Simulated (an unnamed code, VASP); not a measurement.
## GaN in two plane-wave programs

Wanted: the spread between two codes on one cell, functional and k mesh. The cell is generated by rule, not measured, and may not be a known phase. Of the first pair: The structure shown is the start of the unnamed-code relaxation below; VASP solves that cell, so the two are compared at the walk's first step.

Program: the unnamed code. Level of theory: plane waves, with VASP 6.6.1 beside it; LDA. Results are calculated unless marked as measured.

### 1. The structure

Symmetry: R3m, No. 160, trigonal system. The conventional cell has a = 3.111 Å, b = 3.111 Å, c = 8.063 Å, α = 90.00°, β = 90.00°, γ = 120.00°. Ga has 4 N at 1.92 to 2.02 Å nearest. Nearest to N lie 4 Ga at 1.92 to 2.02 Å. Farther neighbours and most contacts between anions are not listed.

Structure file:

```cif
data_structure
_symmetry_space_group_name_H-M 'P 1'
_symmetry_Int_Tables_number 1
_cell_length_a 3.1110
_cell_length_b 3.1110
_cell_length_c 8.0632
_cell_angle_alpha 90.000
_cell_angle_beta 90.000
_cell_angle_gamma 120.000
_cell_volume 67.58
loop_
_atom_site_label
_atom_site_type_symbol
_atom_site_fract_x
_atom_site_fract_y
_atom_site_fract_z
_atom_site_occupancy
Ga1 Ga 0.00000 0.00000 0.00000 1
Ga2 Ga 0.33333 0.66667 0.33333 1
Ga3 Ga 0.66667 0.33333 0.66667 1
N4 N 0.00000 0.00000 0.25000 1
N5 N 0.33333 0.66667 0.58333 1
N6 N 0.66667 0.33333 0.91667 1
```

### 2. The unnamed code: relaxation, LDA

The unnamed code runs on its default PAW (the set named soft_2) files.

The two programs are compared at the cell with which this relaxation starts, whose forces are those of its first step.

input.yaml reads:

```yaml
crystal:
  lattice:
    - [3.111, 0.0, 0.0]
    - [-1.5555, 2.6942050312, 0.0]
    - [0.0, 0.0, 8.0631591837]
  atoms:
    - { symbol: Ga, position: [0.0, 0.0, 0.0] }
    - { symbol: "N", position: [0.0, 0.0, 0.25] }
    - { symbol: Ga, position: [0.3333333333, 0.6666666667, 0.3333333333] }
    - { symbol: "N", position: [0.3333333333, 0.6666666667, 0.5833333333] }
    - { symbol: Ga, position: [0.6666666667, 0.3333333333, 0.6666666667] }
    - { symbol: "N", position: [0.6666666667, 0.3333333333, 0.9166666667] }
kpoints:
  mp_grid: { grid: [8, 8, 4] }
scf:
  occupations: { method: fixed }
  max_iter: 120
hamiltonian:
  xc: lda
output: {}
relax:
  f_tol: 0.01
  max_steps: 40
  cell: { fix: [a, b, angles] }
```

Command:

```bash
$ dft run input.yaml --threads 4 --pin off --max-ram 8192MiB --backend cpu --events-out ev --progress --plain --runs-dir out
```

Numbers of over 12 decimals in the logs are rounded to 6 here.

The log of the run:

```text
Engine: dft, aarch64-unknown-linux-gnu
Pseudopotentials: kind: paw
Pseudopotential: Ga, paw, valence charge 13, recommended cutoff 420 eV (normal), Ga.paw
Pseudopotential: N, paw, valence charge 5, recommended cutoff 420 eV (normal), N.paw
Functional definition: SPW92
  exchange = slater_x
  correlation = pw_c
Crystal: 6 atoms, lattice volume = 67.583 Å³
Basis set: ecut = 420 eV, 1335 PW (Γ)
Bands: 33, of which v1, the nominal top of the filled ones, is band 27 counted from 1 (26 counted from 0)
Symmetry: 18 space group operations
Space group: R3m (ITA 160), of the structure as read, at distance tolerance 4.1e-5 Å
k-points: 35 of 256 (time reversal used)
Non-local potential: Ga, projectors of the file, l = 0: 2, l = 1: 2, l = 2: 3, l = 3: 1
Non-local potential: N, projectors of the file, l = 0: 2, l = 1: 2, l = 2: 1
PAW form: soft (Blöchl's): semilocal exchange-correlation on the pseudo side does not see the compensation charge
PAW frozen core: Ga, regenerated for the run's functional, and the local potential with it (the file was generated under x = pbe(κ = 0.804, μ = 0.219515), c = pbe(β = 0.066725))
PAW frozen core: N, regenerated for the run's functional, and the local potential with it (the file was generated under x = pbe(κ = 0.804, μ = 0.219515), c = pbe(β = 0.066725))
PAW one-centre angular grid: Ga, 590 points (default); XC on 64 Gauss nodes
PAW one-centre angular grid: N, 110 points (default); XC on 64 Gauss nodes
Initial density: superposition of atomic densities (neutral atoms: chi_scale 0, normalization atom), corrected by the library's trained network
Initial wavefunctions: pseudopotential atomic-orbital guess
Functional: x = slater, c = lda
SCF iter   1: F=—  HF=-12246.099127 eV  |F-HF|=—  |Δ(HF+E_count)|=         —  Δρ=1.31e-2  dr2=1.09e-1  ethr=1.77e-3  ⟨swp⟩=5.0  Hψ=3792  notcnv=0  defer=133
preconditioner: auto → Resta (q_TF=auto, 2.628 Å⁻¹)  ε∞=5.0  [insulator: Δε(μ)=1.559 eV  Ē_g=16.516 eV  n_scr=24 (ndim 8)  ℏωp=33.2 eV  f_vac=0.000  ε∞_Penn≈5.0]
SCF iter   2: F=—  HF=-12246.068214 eV  |F-HF|=—  |Δ(HF+E_count)|=   3.09e-2  Δρ=3.59e-3  dr2=4.90e-3  ethr=2.02e-4  ⟨swp⟩=2.1  Hψ=1767  notcnv=0  defer=134
SCF iter   3: F=—  HF=-12246.066810 eV  |F-HF|=—  |Δ(HF+E_count)|=   1.40e-3  Δρ=1.59e-3  dr2=8.38e-4  ethr=9.08e-6  ⟨swp⟩=2.1  Hψ=1356  notcnv=0  defer=100
automatic band count: iteration 3 solves 32 bands in place of 33: the levels show a gap, and the empty bands left out lie too high to hold charge; the band table lists the bands solved (type scf.n_extra_bands for more)
SCF iter   4: F=—  HF=-12246.066509 eV  |F-HF|=—  |Δ(HF+E_count)|=   3.01e-4  Δρ=1.25e-4  dr2=6.65e-6  ethr=1.55e-6  ⟨swp⟩=2.4  Hψ=1706  notcnv=0  defer=95
SCF iter   5: F=—  HF=-12246.066511 eV  |F-HF|=—  |Δ(HF+E_count)|=   2.25e-6  Δρ=3.58e-5  dr2=6.06e-7  ethr=1.23e-8  ⟨swp⟩=2.0  Hψ=1785  notcnv=0  defer=14
SCF iter   6: F=—  HF=-12246.066511 eV  |F-HF|=—  |Δ(HF+E_count)|=   4.16e-7  Δρ=1.33e-5  dr2=9.54e-8  ethr=1.85e-10  ⟨swp⟩=4.9  Hψ=4501  notcnv=0
SCF iter   7: F=-12246.066511 eV  HF=-12246.066511 eV  |F-HF|=1.06e-8  |Δ(HF+E_count)|=   4.29e-8  Δρ=5.45e-6  dr2=1.77e-8  ethr=1.77e-10  ⟨swp⟩=4.0  Hψ=4012  notcnv=0
SCF 1 converged in 7 iterations: F = -12246.066511 eV  dr2 = 1.77e-8
  greatest PAW one-centre occupation: 0.996 electrons in one spin orbital (limit 2), on the Ga atom at site 4 (counted from 0), in its partial waves of l = 2
relax step   1: F+E_penalty+E_count = -12246.06651083 eV  Δ(F+E_penalty+E_count) = +0.000e0 eV  max|allowed force component| = 3.873e-1 eV/Å  Δτ_max = 0.0000 Å  P = -2.758 GPa  Ω = 67.583 Å³  fix = [a, b, alpha, beta, gamma]  reactions: a +4.191, b +4.191 GPa  (7 SCF iters, dr2 threshold 1.00e-7 eV, accepted)
[...]
relax step   4: F+E_penalty+E_count = -12246.22602591 eV  Δ(F+E_penalty+E_count) = -3.000e-3 eV  max|allowed force component| = 2.040e-3 eV/Å  Δτ_max = 0.0075 Å  P = +4.101 GPa  Ω = 65.100 Å³  energy of the carried Pulay correction = +1.023e-2 eV  fix = [a, b, alpha, beta, gamma]  reactions: a +6.161, b +6.161 GPa  (5 SCF iters, dr2 threshold 6.00e-7 eV, accepted)
[...]
relax step   5: F+E_penalty+E_count = -12246.21847169 eV  Δ(F+E_penalty+E_count) = +7.554e-3 eV  max|allowed force component| = 3.138e-3 eV/Å  Δτ_max = 0.0000 Å  P = +3.940 GPa  Ω = 65.100 Å³  fix = [a, b, alpha, beta, gamma]  reactions: a +6.069, b +6.069 GPa  stress off target by 3.17e-1 GPa on what of the cell is left free  SCF on the basis re-selected at this cell (its energy is not comparable with the rows above)  (6 SCF iters)
[...]
relax step   6: F+E_penalty+E_count = -12246.21869612 eV  Δ(F+E_penalty+E_count) = -2.244e-4 eV  max|allowed force component| = 2.517e-5 eV/Å  Δτ_max = 0.0001 Å  P = +4.089 GPa  Ω = 65.057 Å³  energy of the carried Pulay correction = +1.828e-4 eV  fix = [a, b, alpha, beta, gamma]  reactions: a +6.132, b +6.132 GPa  (4 SCF iters, dr2 threshold 2.52e-7 eV, accepted)
[...]
relax step   7: F+E_penalty+E_count = -12246.21859757 eV  Δ(F+E_penalty+E_count) = +9.855e-5 eV  max|allowed force component| = 3.693e-5 eV/Å  Δτ_max = 0.0000 Å  P = +4.087 GPa  Ω = 65.057 Å³  fix = [a, b, alpha, beta, gamma]  reactions: a +6.132, b +6.132 GPa  stress off target by 3.59e-3 GPa on what of the cell is left free  SCF on the basis re-selected at this cell (its energy is not comparable with the rows above)  (5 SCF iters)
basis re-selected at this cell: Δ(F+E_penalty+E_count) = +9.855e-5 eV, ΔP = -0.002 GPa vs the last step (what re-selecting the basis moved, of the pressure what is left beyond the Pulay correction that the steps carried, after the strain that the cell walked since its last selection, with what the two solves' SCF thresholds leave and, on support functions, any second-order correction that the steps lacked; it is no m [...]
SCF converged after 5 iterations
Free energy (F): -12246.218598 eV
Harris-Foulkes:  -12246.218598 eV  (|F-HF|=3.64e-12)
Internal energy: -12246.218598 eV  (E = F + TS)
E sigma→0 (E₀):  -12246.218598 eV
Fermi energy:    10.172387 eV
--- Per-component energies (eV) ---
  E_band       = 0.612910
  E_kinetic    = 746.442279
  E_local      = -5732.058895  (includes V_loc(G=0)·N_el)
  E_nonlocal   = 1433.199525
  E_hartree    = 2640.006786
  E_xc         = -385.695325
  E_vxc        = -405.394237  (∫ρ·V_xc dr)
  E_paw        = -6104.755863  (= ΣΔE_a)
  E_vpaw       = -1321.589250  (= ΣTr[D̂ρ^β])
  E_aug_tail   = 0.000003  (compensation charges beyond the density's cutoff)
  E_ewald      = -4848.782679
  E_core_change = 5.425572  (= ΣΔE_core)
  E_smearing   = -0.000000  (= −TS)
  E_closure    = -0.000000  (closes the sum)
  Σ components = -12246.218598   (vs F -12246.218598, Δ=0.00e0)
--- Forces (eV/Å), atoms counted from 1 ---
  atom   1  Ga    -0.00000000     0.00000000     0.00003764
  atom   2  N      0.00000000    -0.00000000    -0.00003621
  atom   3  Ga     0.00000000     0.00000000     0.00003764
  atom   4  N      0.00000000    -0.00000000    -0.00003621
  atom   5  Ga    -0.00000000     0.00000000     0.00003764
  atom   6  N      0.00000000    -0.00000000    -0.00003621
  max |Σ_I F_I| component: 4.30e-6 eV/Å
--- Stress (GPa, compression-positive) ---
        6.131589      -0.000000      -0.000000
       -0.000000       6.131589      -0.000000
       -0.000000      -0.000000      -0.003595
  P = ⅓ Tr σ = 4.0865 GPa (40.865 kbar)
--- Relaxed structure (5 steps of the walk, 5 accepted, 2 SCFs on fresh bases) ---
  F+E_penalty+E_count = -12246.21859757 eV   max|allowed force component| = 3.693e-5 eV/Å   (the final SCF, on the basis selected at the relaxed cell)
  cell:  # Å, volume = 65.0565 Å³
    - [3.111000, 0, 0]
    - [-1.555500, 2.694205, 0]
    - [0, 0, 7.761758]
  atoms:
    - { symbol: Ga, position: [3.280259622559076e-19, 0, 0.000987241] }
    - { symbol: N, position: [-3.2802596225590756e-19, 0, 0.249013] }
    - { symbol: Ga, position: [0.333333, 0.666667, 0.334321] }
    - { symbol: N, position: [0.333333, 0.666667, 0.582346] }
    - { symbol: Ga, position: [0.666667, 0.333333, 0.667654] }
    - { symbol: N, position: [0.666667, 0.333333, 0.915679] }
```

Run time: 19 s. Hardware: 4 threads of Arm Neoverse N1, shared host; peak memory 0.36 GiB.

Reading the cycles: dr2 is the Hartree energy of the density residual (eV), the measure of convergence; HF is the Harris–Foulkes estimate of the energy, which meets the free energy F at convergence.

### 3. VASP: single point, LDA, start cell, pair 1

The same cell, functional (in two slightly different forms) and mesh now go to VASP, with its own data sets.

Lines of VASP's logs that name or quote its potential files are left out.

INCAR reads:

```
SYSTEM = GaN
PREC = Accurate
ENCUT = 520
EDIFF = 1E-06
NELM = 120
ISMEAR = 0
SIGMA = 0.01
LREAL = .FALSE.
ALGO = Normal
GGA = CA
NBANDS = 33
LORBIT = 11
LWAVE = .FALSE.
LCHARG = .FALSE.
ISIF = 2
LASPH = .TRUE.
GGA_COMPAT = .FALSE.
EFERMI = MIDGAP
KPAR = 2
```

POSCAR reads:

```
GaN
1.0
    3.1110000000      0.0000000000      0.0000000000
   -1.5555000000      2.6942050000      0.0000000000
    0.0000000000      0.0000000000      8.0631590000
Ga N
3 3
Direct
    0.0000000000      0.0000000000      0.0000000000
    0.3333333952      0.6666667904      0.3333333747
    0.6666666048      0.3333332096      0.6666666253
    0.0000000000      0.0000000000      0.2500000310
    0.3333333952      0.6666667904      0.5833334057
    0.6666666048      0.3333332096      0.9166666563
```

KPOINTS reads:

```
Automatic mesh
0
Gamma
8 8 4
0 0 0
```

Potentials, in the order of the species: Ga_d and N (LDA family, release 64).

Command:

```bash
$ mpirun -np 2 vasp_std
```

The log of the run:

```text
[banner, memory and clock lines left out]
running    2 mpi-ranks, on    1 nodes
 distrk:  each k-point on    1 cores,    2 groups
 distr:  one band on    1 cores,    1 groups

 POSCAR found type information on POSCAR GaN
 POSCAR found :  2 types and       6 ions
 LDA part: xc-table for (Slater(with rela. corr.)+CA(PZ))
 , standard interpolation
 POSCAR, INCAR and KPOINTS ok, starting setup
 FFT: planning ... GRIDC
 FFT: planning ... GRID_SOFT
 FFT: planning ... GRID
 WAVECAR not read
 entering main loop
       N       E                     dE             d eps       ncg     rms          rms(c)
DAV:   1     0.485368512356E+03    0.48537E+03   -0.26896E+04  2590   0.303E+03
DAV:   2     0.292865105115E+02   -0.45608E+03   -0.44069E+03  2534   0.610E+02
DAV:   3    -0.437044078932E+02   -0.72991E+02   -0.71564E+02  2662   0.186E+02
DAV:   4    -0.477607596854E+02   -0.40564E+01   -0.40362E+01  3078   0.458E+01
DAV:   5    -0.478305800738E+02   -0.69820E-01   -0.69575E-01  2738   0.591E+00    0.131E+01
DAV:   6    -0.416498934763E+02    0.61807E+01   -0.22830E+01  4334   0.593E+01    0.379E+00
DAV:   7    -0.417463390905E+02   -0.96446E-01   -0.25013E+00  2514   0.101E+01    0.320E+00
DAV:   8    -0.416740396549E+02    0.72299E-01   -0.36069E-01  3867   0.603E+00    0.779E-01
DAV:   9    -0.416533903004E+02    0.20649E-01   -0.10225E-01  3808   0.431E+00    0.334E-01
DAV:  10    -0.416544864504E+02   -0.10962E-02   -0.60487E-03  2666   0.916E-01    0.116E-01
DAV:  11    -0.416540276573E+02    0.45879E-03   -0.28354E-03  3376   0.876E-01    0.500E-02
DAV:  12    -0.416540671883E+02   -0.39531E-04   -0.41364E-04  2536   0.129E-01    0.315E-02
DAV:  13    -0.416540635019E+02    0.36864E-05   -0.25915E-05  3575   0.367E-02    0.162E-02
DAV:  14    -0.416540642087E+02   -0.70683E-06   -0.89937E-06  3092   0.198E-02
   1 F= -.41654064E+02 E0= -.41654064E+02  d E =0.000000E+00
```

[end of part 1 of 2]

[Lines on the potential files, build, host, timing and source positions are cut from VASP's logs without a mark.]

[Logs are printed without paths, hosts, clocks, repeated set-up lines and the standing remarks that a program may print on its own settings, such as how far it seeks lower states.]

[Hosts, paths, dates, database ids (printed as entryN), source tags and the programs' standing remarks are cut or masked in the printed files.]

[VASP runs that did not converge can be left out without a line of their own.]
